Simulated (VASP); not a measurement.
## ZnSe (relaxed from the layer:h-BN structure): computed properties

These are r2SCAN meta-GGA, VASP's PBE PAW potentials (set 64) (plane waves; VASP 6.6.1) values and carry that method's errors.

```json
{
 "space_group": "P-6m2 (187)",
 "cell": "a = 4.056 Å, b = 4.056 Å, c = 15.413 Å, α = 90.00°, β = 90.00°, γ = 120.00°",
 "band gap (over mesh and band path)": "2.46 eV",
 "smallest direct gap (over mesh and band path)": "2.46 eV",
 "band_edge_character": "direct, Γ to Γ"
}
```

```yaml
crystal:
  lattice:
    - [4.05650, 0.00000, 0.00000]
    - [-2.02825, 3.51303, 0.00000]
    - [0.00000, 0.00000, 15.41275]
  atoms:
    - { symbol: Zn, position: [0.66667, 0.33333, 0.50000] }
    - { symbol: Se, position: [0.33333, 0.66667, 0.50000] }
```

The cell holds vacuum, so volume and density refer to the whole cell.  The cell holds a wide vacuum, so values per volume refer to the whole cell.

The cell is a hypothetical flat single layer of ZnSe with vacuum, not the bulk zinc blende crystal. The mirror symmetry of the starting structure keeps the layer flat in the relaxation, so these values don't show whether it would buckle. The length c is set by the vacuum and isn't a property of the layer.
